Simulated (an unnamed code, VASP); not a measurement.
# Cross-check of Re2W (Re-W-Re stack, (100) layers) between VASP and the unnamed code

Aim: how closely do two programs agree when they are given the same cell, functional and k mesh? The cell is taken from a series of runs on this material, whose earlier steps may have relaxed, scaled, displaced or heated it; both programs get it as it stands.

Program: the unnamed code. Level of theory: plane waves, with VASP 6.6.1 beside it; PBE. Results are calculated unless marked as measured.

**1. Starting point**

The cell holds 3 atoms: 2 Re and 1 W. Its edges and angles: a = 2.692 Å, b = 2.692 Å, c = 31.763 Å, α = 90.0°, β = 90.0°, γ = 90.0°. It derives from Re2W. Vacuum lies along c.

Coordinates:

```xyz
3
Lattice="2.6918 0.0000 0.0000 0.0000 2.6918 0.0000 0.0000 0.0000 31.7627" Properties=species:S:1:pos:R:3
Re    0.0000    0.0000    5.4947
Re    0.0000    0.0000    9.4866
W     1.3459    1.3459    7.4907
```

**2. VASP: zone-centre phonons, PBE**

Second derivatives magnify differences that forces hide, and they need a tight electronic threshold.

Lines of VASP's logs that name or quote its potential files are left out.

Input file INCAR:

```
SYSTEM = Re2W
PREC = Accurate
ENCUT = 600
EDIFF = 1E-08
NELM = 120
ISMEAR = 1
SIGMA = 0.2
LREAL = .FALSE.
ALGO = Normal
GGA = PE
NBANDS = 16
LASPH = .TRUE.
LORBIT = 11
LWAVE = .FALSE.
LCHARG = .FALSE.
ISIF = 2
IBRION = 8
GGA_COMPAT = .FALSE.
NELMDL = -8
KPAR = 2
```

Input file POSCAR:

```
Re2W
1.0
    2.6917728709      0.0000000000      0.0000000000
    0.0000000000      2.6917728709      0.0000000000
    0.0000000000      0.0000000000     31.7627007840
Re W
2 1
Direct
    0.0000000000      0.0000000000      0.1729926460
    0.0000000000      0.0000000000      0.2986722198
    0.5000000000      0.5000000000      0.2358324329
```

Input file KPOINTS:

```
Automatic mesh
0
Gamma
6 6 1
0 0 0
```

Potentials, in the order of the species: Re and W (PBE family, release 64).

Command:

```sh
> mpirun -np 2 vasp_std
```

Numbers of over 12 decimals in the logs are rounded to 6 here.

What it wrote:

```text
[banner, memory and clock lines left out]
running    2 mpi-ranks, on    1 nodes
 distrk:  each k-point on    1 cores,    2 groups
 distr:  one band on    1 cores,    1 groups

 POSCAR found type information on POSCAR ReW
 POSCAR found :  2 types and       3 ions
 LDA part: xc-table for (Slater+PW92), standard interpolation
 POSCAR, INCAR and KPOINTS ok, starting setup
 FFT: planning ... GRIDC
 FFT: planning ... GRID_SOFT
 FFT: planning ... GRID
 WAVECAR not read
 entering main loop
       N       E                     dE             d eps       ncg     rms          rms(c)
DAV:   1     0.922307779130E+02    0.92231E+02   -0.72004E+03   536   0.106E+03
DAV:   2    -0.251681569441E+02   -0.11740E+03   -0.11003E+03   632   0.304E+02
DAV:   3    -0.345931098385E+02   -0.94250E+01   -0.87800E+01   488   0.743E+01
DAV:   4    -0.366083400830E+02   -0.20152E+01   -0.18091E+01   576   0.397E+01
DAV:   5    -0.367400862552E+02   -0.13175E+00   -0.12593E+00   448   0.606E+00
DAV:   6    -0.367965806106E+02   -0.56494E-01   -0.53391E-01   560   0.419E+00
DAV:   7    -0.367997592351E+02   -0.31786E-02   -0.31499E-02   464   0.621E-01
DAV:   8    -0.368007874479E+02   -0.10282E-02   -0.10216E-02   576   0.381E-01    0.405E+01
DAV:   9    -0.361472277546E+02    0.65356E+00   -0.21294E+01   640   0.746E+01    0.164E+01
DAV:  10    -0.421355411694E+02   -0.59883E+01   -0.95831E+01   624   0.889E+01    0.208E+01
DAV:  11    -0.341253123681E+02    0.80102E+01   -0.29440E+01   632   0.760E+01    0.275E+00
DAV:  12    -0.341471581049E+02   -0.21846E-01   -0.14051E+00   608   0.103E+01    0.298E+00
DAV:  13    -0.341253596137E+02    0.21798E-01   -0.36718E-02   608   0.222E+00    0.192E+00
DAV:  14    -0.340997636710E+02    0.25596E-01   -0.57272E-02   584   0.274E+00    0.767E-01
DAV:  15    -0.340865992342E+02    0.13164E-01   -0.36388E-02   560   0.213E+00    0.834E-01
DAV:  16    -0.340843763807E+02    0.22229E-02   -0.76014E-03   632   0.134E+00    0.420E-01
DAV:  17    -0.415399988394E+02   -0.74556E+01   -0.73908E+01   632   0.712E-01BRMIX: very serious problems
 the old and the new charge density differ
 old charge density:    20.00000 new   20.00021
BRMIX: very serious problems
 the old and the new charge density differ
 old charge density:    20.00000 new   20.00021
    0.839E+00
DAV:  18    -0.340840395511E+02    0.74560E+01   -0.53824E+01   568   0.872E+00BRMIX: very serious problems
 the old and the new charge density differ
 old charge density:    20.00021 new   20.00000
BRMIX: very serious problems
 the old and the new charge density differ
 old charge density:    20.00021 new   20.00000
    0.251E-01
DAV:  19    -0.340841703774E+02   -0.13083E-03   -0.22674E-05   528   0.107E-01    0.174E-01
DAV:  20    -0.340842856585E+02   -0.11528E-03   -0.97669E-05   584   0.234E-01    0.541E-02
DAV:  21    -0.340844479821E+02   -0.16232E-03   -0.62160E-05   496   0.622E-02    0.175E-02
DAV:  22    -0.340845270971E+02   -0.79115E-04   -0.14492E-05   424   0.362E-02    0.156E-02
DAV:  23    -0.340845767838E+02   -0.49687E-04   -0.19271E-05   576   0.614E-02    0.281E-02
DAV:  24    -0.340845904146E+02   -0.13631E-04   -0.13234E-06   568   0.966E-03    0.363E-02
DAV:  25    -0.340845977497E+02   -0.73351E-05   -0.28500E-07   576   0.885E-03    0.348E-02
DAV:  26    -0.340846059877E+02   -0.82379E-05   -0.49563E-07   568   0.911E-03    0.314E-02
DAV:  27    -0.340846072910E+02   -0.13033E-05   -0.12562E-08   360   0.102E-03    0.308E-02
DAV:  28    -0.340846092823E+02   -0.19913E-05   -0.24372E-08   344   0.147E-03    0.287E-02
DAV:  29    -0.340846093775E+02   -0.95178E-07    0.38262E-10   344   0.104E-03    0.292E-02
DAV:  30    -0.340846097247E+02   -0.34723E-06    0.19237E-09   256   0.885E-04    0.284E-02
DAV:  31    -0.340846100985E+02   -0.37376E-06   -0.54824E-09   360   0.106E-03    0.277E-02
DAV:  32    -0.340846102224E+02   -0.12397E-06    0.79479E-11   256   0.130E-03    0.271E-02
DAV:  33    -0.340846103146E+02   -0.92165E-07    0.14620E-09   240   0.132E-03    0.261E-02
DAV:  34    -0.340846103415E+02   -0.26903E-07    0.15309E-09   264   0.115E-03    0.246E-02
DAV:  35    -0.340846104015E+02   -0.59974E-07   -0.52520E-10   288   0.119E-03    0.225E-02
DAV:  36    -0.340846103559E+02    0.45614E-07   -0.97497E-09   296   0.116E-03    0.182E-02
DAV:  37    -0.340846103490E+02    0.68192E-08   -0.84046E-09   376   0.130E-03
   1 F= -.34084610E+02 E0= -.34085378E+02  d E =0.230226E-02
 Linear response reoptimize wavefunctions to high precision
DAV:   1    -0.340846104104E+02   -0.61339E-07   -0.14626E-08   520   0.127E-03
DAV:   2    -0.340846104104E+02   -0.14552E-10    0.33312E-09   296   0.311E-04
DAV:   3    -0.340846104104E+02    0.38199E-10    0.34591E-09   208   0.195E-04
 Linear response DOF=           4
 Linear response progress:
  Degree of freedom:   1/  4
       N       E                     dE             d eps       ncg     rms          rms(c)
RMM:   1    -0.809826100921E-01   -0.80983E-01   -0.34844E+00   532   0.117E+02
RMM:   2    -0.148552661867E+00   -0.67570E-01   -0.72897E-02  1164   0.204E+00    0.135E-01
RMM:   3    -0.148188922119E+00    0.36374E-03   -0.12316E-03  1152   0.242E-01    0.851E-02
RMM:   4    -0.148201783132E+00   -0.12861E-04   -0.65076E-04  1065   0.245E-01    0.133E-01
RMM:   5    -0.147769937436E+00    0.43185E-03   -0.11250E-04   917   0.155E-01    0.172E-02
[...]
RMM:  12    -0.147771720523E+00    0.41726E-06    0.18504E-06  1246   0.394E-04    0.395E-05
RMM:  13    -0.147771699295E+00    0.21228E-07    0.45372E-07  1273   0.150E-04    0.203E-05
RMM:  14    -0.147771691847E+00    0.74482E-08    0.17732E-07  1349   0.531E-05    0.692E-06
RMM:  15    -0.147771699746E+00   -0.78996E-08    0.92043E-08  1315   0.214E-05    0.237E-06
 first order change of Fermi-energy  -0.14794E-02
 force on displaced ion       1 direction 1 :  -2.845   0.000   0.016
 Linear response progress:
  Degree of freedom:   2/  4
       N       E                     dE             d eps       ncg     rms          rms(c)
RMM:   1    -0.144087758568E+00   -0.14409E+00   -0.46779E+00   329   0.135E+02
RMM:   2    -0.220752531145E+00   -0.76665E-01   -0.77372E-02   714   0.221E+00    0.338E-01
RMM:   3    -0.222489886685E+00   -0.17374E-02   -0.31346E-03   564   0.752E-01    0.389E-01
RMM:   4    -0.222571384373E+00   -0.81498E-04   -0.87909E-04   547   0.582E-01    0.319E-01
RMM:   5    -0.221787494262E+00    0.78389E-03   -0.16685E-03   625   0.788E-01    0.321E-01
RMM:   6    -0.221204937904E+00    0.58256E-03   -0.54697E-04   685   0.216E-01    0.157E-01
RMM:   7    -0.220884326821E+00    0.32061E-03   -0.34930E-04   608   0.290E-01    0.143E-02
RMM:   8    -0.220830332446E+00    0.53994E-04   -0.84226E-05   741   0.567E-02    0.106E-02
RMM:   9    -0.220829062090E+00    0.12704E-05   -0.10181E-05   738   0.144E-02    0.847E-03
RMM:  10    -0.220824168954E+00    0.48931E-05   -0.93697E-07   655   0.879E-03    0.246E-03
RMM:  11    -0.220824381711E+00   -0.21276E-06   -0.45762E-07   785   0.350E-03    0.643E-04
RMM:  12    -0.220823568378E+00    0.81333E-06   -0.52190E-08   693   0.157E-03    0.470E-04
RMM:  13    -0.220824391253E+00   -0.82288E-06   -0.59352E-08   596   0.167E-03    0.145E-04
RMM:  14    -0.220823650089E+00    0.74116E-06   -0.17874E-08   714   0.846E-04    0.155E-04
RMM:  15    -0.220822953566E+00    0.69652E-06   -0.63938E-08   725   0.344E-04    0.787E-05
RMM:  16    -0.220822648529E+00    0.30504E-06   -0.15520E-07   682   0.302E-04    0.449E-05
RMM:  17    -0.220822450755E+00    0.19777E-06    0.29840E-08   718   0.165E-04    0.340E-05
RMM:  18    -0.220822406500E+00    0.44255E-07    0.10070E-07   713   0.925E-05    0.902E-06
RMM:  19    -0.220822399921E+00    0.65793E-08    0.75101E-08   726   0.440E-05    0.102E-05
 first order change of Fermi-energy   0.10364E+00
 force on displaced ion       1 direction 3 :   0.000   0.000  -7.791
 Linear response progress:
  Degree of freedom:   3/  4
       N       E                     dE             d eps       ncg     rms          rms(c)
RMM:   1    -0.107075562476E+00   -0.10708E+00   -0.45028E-02   791   0.417E+00
RMM:   2    -0.110287422867E+00   -0.32119E-02   -0.35263E-03   803   0.121E+00    0.143E-01
RMM:   3    -0.109943581392E+00    0.34384E-03   -0.11580E-03  1013   0.216E-01    0.887E-02
RMM:   4    -0.109714603106E+00    0.22898E-03   -0.60675E-04   975   0.162E-01    0.178E-02
RMM:   5    -0.109726462650E+00   -0.11860E-04   -0.54560E-05  1030   0.353E-02    0.120E-02
RMM:   6    -0.109739857705E+00   -0.13395E-04   -0.53361E-06   903   0.175E-02    0.245E-03
RMM:   7    -0.109740480683E+00   -0.62298E-06   -0.80372E-07   922   0.771E-03    0.168E-03
RMM:   8    -0.109740370718E+00    0.10996E-06   -0.34095E-07   910   0.388E-03    0.718E-04
RMM:   9    -0.109739836559E+00    0.53416E-06    0.83401E-08  1091   0.132E-03    0.263E-04
RMM:  10    -0.109739565420E+00    0.27114E-06    0.13231E-07   912   0.650E-04    0.792E-05
RMM:  11    -0.109739360159E+00    0.20526E-06    0.40477E-08  1089   0.242E-04    0.565E-05
RMM:  12    -0.109739345715E+00    0.14444E-07    0.69133E-08   902   0.150E-04    0.204E-05
RMM:  13    -0.109739375451E+00   -0.29736E-07   -0.91494E-08  1191   0.408E-05    0.569E-06
RMM:  14    -0.109739390900E+00   -0.15450E-07    0.98599E-10  1064   0.156E-05    0.236E-06
RMM:  15    -0.109739397447E+00   -0.65463E-08    0.14160E-08  1156   0.558E-06    0.119E-06
 first order change of Fermi-energy  -0.14516E-03
 force on displaced ion       3 direction 1 :  -4.689   0.000   0.000
 Linear response progress:
  Degree of freedom:   4/  4
       N       E                     dE             d eps       ncg     rms          rms(c)
RMM:   1    -0.133680582219E+00   -0.13368E+00    0.82480E-02   365   0.257E+01
RMM:   2    -0.164623254676E+00   -0.30943E-01   -0.30837E-02   582   0.280E+00    0.470E-01
RMM:   3    -0.267477287817E+00   -0.10285E+00   -0.38374E-02   639   0.271E+00    0.215E+00
RMM:   4    -0.163502785630E+00    0.10397E+00   -0.10840E-02   564   0.183E+00    0.448E-01
RMM:   5    -0.162814556113E+00    0.68823E-03   -0.41481E-03   706   0.383E-01    0.163E-01
RMM:   6    -0.162543261114E+00    0.27129E-03   -0.44061E-04   676   0.139E-01    0.292E-02
RMM:   7    -0.162486430540E+00    0.56831E-04   -0.66454E-05   665   0.480E-02    0.604E-03
RMM:   8    -0.162461849850E+00    0.24581E-04   -0.65431E-06   648   0.190E-02    0.247E-03
RMM:   9    -0.162448168151E+00    0.13682E-04   -0.63174E-06   672   0.610E-03    0.149E-03
RMM:  10    -0.162447316584E+00    0.85157E-06    0.77474E-06   626   0.362E-03    0.628E-04
RMM:  11    -0.162447378603E+00   -0.62019E-07   -0.65606E-06   675   0.169E-03    0.391E-04
RMM:  12    -0.162445332098E+00    0.20465E-05   -0.53107E-07   640   0.166E-03    0.369E-04
RMM:  13    -0.162445702112E+00   -0.37001E-06    0.80812E-07   681   0.859E-04    0.234E-04
RMM:  14    -0.162446392598E+00   -0.69049E-06   -0.11848E-06   640   0.126E-03    0.160E-04
RMM:  15    -0.162446068183E+00    0.32442E-06    0.55531E-07   677   0.419E-04    0.859E-05
RMM:  16    -0.162445984476E+00    0.83707E-07    0.32720E-07   610   0.283E-04    0.421E-05
RMM:  17    -0.162445900479E+00    0.83998E-07   -0.89980E-07   755   0.115E-04    0.244E-05
RMM:  18    -0.162445978856E+00   -0.78377E-07    0.71864E-07   631   0.123E-04    0.120E-05
RMM:  19    -0.162445950468E+00    0.28388E-07    0.34052E-07   635   0.463E-05    0.425E-06
RMM:  20    -0.162445934370E+00    0.16098E-07   -0.30980E-07   681   0.237E-05    0.427E-06
RMM:  21    -0.162445959552E+00   -0.25182E-07   -0.13496E-08   597   0.279E-05    0.501E-06
RMM:  22    -0.162445947746E+00    0.11805E-07   -0.47934E-09   616   0.134E-05    0.137E-06
RMM:  23    -0.162445949056E+00   -0.13100E-08    0.72598E-09   710   0.688E-06    0.113E-06
 first order change of Fermi-energy   0.34316E-04
 force on displaced ion       3 direction 3 :  -0.000   0.000 -11.004
 Linear response finished
```

OUTCAR, selected parts (step 2):

```text
ion  position               nearest neighbor table
   1  0.000  0.000  0.173-   3 2.76   3 2.76   3 2.76   3 2.76
   2  0.000  0.000  0.299-   3 2.76   3 2.76   3 2.76   3 2.76
   3  0.500  0.500  0.236-   1 2.76   2 2.76   1 2.76   2 2.76   1 2.76   2 2.76   1 2.76   2 2.76

  LATTYP: Found a simple tetragonal cell.
 ALAT       =     2.6917728709
 C/A-ratio  =    11.7999186066

 Subroutine GETGRP returns: Found 16 space group operations
 (whereof  8 operations were pure point group operations)

The static configuration has the point symmetry C_4v.
 The point group associated with its full space group is D_4h.

 Found     10 irreducible k-points:

   k-points           NKPTS =     10   k-points in BZ     NKDIM =     10   number of bands    NBANDS=     16

   dimension x,y,z NGX =    24 NGY =   24 NGZ =  256
   dimension x,y,z NGXF=    48 NGYF=   48 NGZF=  512

   ENCUT  =  600.0 eV  44.10 Ry    6.64 a.u.   5.38  5.38 63.44*2*pi/ulx,y,z

   NELECT =      20.0000    total number of electrons

 k-points in reciprocal lattice and weights: Automatic mesh
   0.00000000  0.00000000  0.00000000       0.028
   0.16666667  0.00000000  0.00000000       0.111
   0.33333333  0.00000000  0.00000000       0.111
   0.50000000  0.00000000  0.00000000       0.056
   0.16666667  0.16666667  0.00000000       0.111
   0.33333333  0.16666667  0.00000000       0.222
   0.50000000  0.16666667  0.00000000       0.111
   0.33333333  0.33333333  0.00000000       0.111
   0.50000000  0.33333333  0.00000000       0.111
   0.50000000  0.50000000  0.00000000       0.028

 average (electrostatic) potential at core
       1 -49.3093       2 -49.3093       3 -47.3674

  Total       -0.6231288     -0.6231288     -0.4273888      0.0000000     -0.0000000      0.0000000
  in kB       -4.3380458     -4.3380458     -2.9753599      0.0000000     -0.0000000      0.0000000
  external PRESSURE =      -3.8838172 kB  Pullay stress =       0.0000000 kB

  energy-cutoff  :      600.00
  volume of cell :      230.14
      direct lattice vectors                 reciprocal lattice vectors
     2.691772871  0.000000000  0.000000000     0.371502370  0.000000000  0.000000000
     0.000000000  2.691772871  0.000000000     0.000000000  0.371502370  0.000000000
     0.000000000  0.000000000 31.762700784     0.000000000  0.000000000  0.031483469

 POSITION                                       TOTAL-FORCE (eV/Angst)
 -----------------------------------------------------------------------------------
      0.00000      0.00000      5.49471         0.000000     -0.000000      0.105176
      0.00000      0.00000      9.48664         0.000000     -0.000000     -0.105176
      1.34589      1.34589      7.49068        -0.000000      0.000000      0.000000
 -----------------------------------------------------------------------------------
    total drift:                                0.000000      0.000000      0.000005

 Eigenvectors and eigenvalues of the dynamical matrix
 ----------------------------------------------------

   1 f  =    4.674067 THz    29.368030 2PiTHz  155.910096 cm-1    19.330380 meV
             X         Y         Z           dx          dy          dz
      0.000000  0.000000  5.494714    -0.000000   -0.000000    0.406477
      0.000000  0.000000  9.486636    -0.000000   -0.000000    0.406477
      1.345886  1.345886  7.490675     0.000000    0.000000   -0.818262

   2 f  =    3.637537 THz    22.855322 2PiTHz  121.335189 cm-1    15.043639 meV
             X         Y         Z           dx          dy          dz
      0.000000  0.000000  5.494714    -0.000000    0.000000   -0.707107
      0.000000  0.000000  9.486636    -0.000000    0.000000    0.707107
      1.345886  1.345886  7.490675     0.000000   -0.000000   -0.000000

   3 f  =    3.051364 THz    19.172285 2PiTHz  101.782543 cm-1    12.619421 meV
             X         Y         Z           dx          dy          dz
      0.000000  0.000000  5.494714     0.389217    0.117248   -0.000000
      0.000000  0.000000  9.486636     0.389217    0.117248    0.000000
      1.345886  1.345886  7.490675    -0.783470   -0.236013   -0.000000

   4 f  =    3.051364 THz    19.172285 2PiTHz  101.782543 cm-1    12.619421 meV
             X         Y         Z           dx          dy          dz
      0.000000  0.000000  5.494714    -0.117248    0.389217    0.000000
      0.000000  0.000000  9.486636    -0.117248    0.389217   -0.000000
      1.345886  1.345886  7.490675     0.236013   -0.783470   -0.000000

   5 f  =    2.095468 THz    13.166217 2PiTHz   69.897305 cm-1     8.666157 meV
             X         Y         Z           dx          dy          dz
      0.000000  0.000000  5.494714     0.614628   -0.349618    0.000000
      0.000000  0.000000  9.486636    -0.614628    0.349618   -0.000000
      1.345886  1.345886  7.490675    -0.000000   -0.000000   -0.000000

   6 f  =    2.095468 THz    13.166217 2PiTHz   69.897305 cm-1     8.666157 meV
             X         Y         Z           dx          dy          dz
      0.000000  0.000000  5.494714     0.349618    0.614628   -0.000000
      0.000000  0.000000  9.486636    -0.349618   -0.614628    0.000000
      1.345886  1.345886  7.490675     0.000000    0.000000    0.000000

   7 f/i=    0.000114 THz     0.000717 2PiTHz    0.003804 cm-1     0.000472 meV
             X         Y         Z           dx          dy          dz
      0.000000  0.000000  5.494714     0.025114   -0.578042   -0.000000
      0.000000  0.000000  9.486636     0.025114   -0.578042   -0.000000
      1.345886  1.345886  7.490675     0.024953   -0.574326   -0.000000

   8 f/i=    0.000114 THz     0.000717 2PiTHz    0.003804 cm-1     0.000472 meV
             X         Y         Z           dx          dy          dz
      0.000000  0.000000  5.494714     0.578042    0.025114    0.000000
      0.000000  0.000000  9.486636     0.578042    0.025114    0.000000
      1.345886  1.345886  7.490675     0.574326    0.024953    0.000000

   9 f/i=    0.000308 THz     0.001933 2PiTHz    0.010262 cm-1     0.001272 meV
             X         Y         Z           dx          dy          dz
      0.000000  0.000000  5.494714    -0.000000   -0.000000    0.578599
      0.000000  0.000000  9.486636    -0.000000   -0.000000    0.578599
      1.345886  1.345886  7.490675    -0.000000   -0.000000    0.574845

 ELASTIC MODULI CONTR FROM IONIC RELAXATION (kBar)
 Direction    XX          YY          ZZ          XY          YZ          ZX
 --------------------------------------------------------------------------------
 XX        -363.7943   -363.7943   -453.4994      0.0000     -0.0000     -0.0000
 YY        -363.7943   -363.7943   -453.4994      0.0000     -0.0000     -0.0000
 ZZ        -453.4994   -453.4994   -565.3242      0.0000     -0.0000     -0.0000
 XY           0.0000      0.0000      0.0000      0.0000      0.0000      0.0000
 YZ          -0.0000     -0.0000     -0.0000      0.0000   -208.9580      0.0000
 ZX          -0.0000     -0.0000     -0.0000      0.0000      0.0000   -114.1098
 --------------------------------------------------------------------------------
```

The data sets Re and W keep the semicore shell frozen, which is cheaper and a little less accurate.

(Part 1 of 2 ends here.)

[Lines on the potential files, build, host, timing and source positions are cut from VASP's logs without a mark.]

[Logs are printed without paths, hosts, clocks, repeated set-up lines and the standing remarks that a program may print on its own settings, such as how far it seeks lower states.]

[Hosts, paths, dates, database ids (printed as entryN), source tags and the programs' standing remarks are cut or masked in the printed files.]

[VASP runs that did not converge can be left out without a line of their own.]
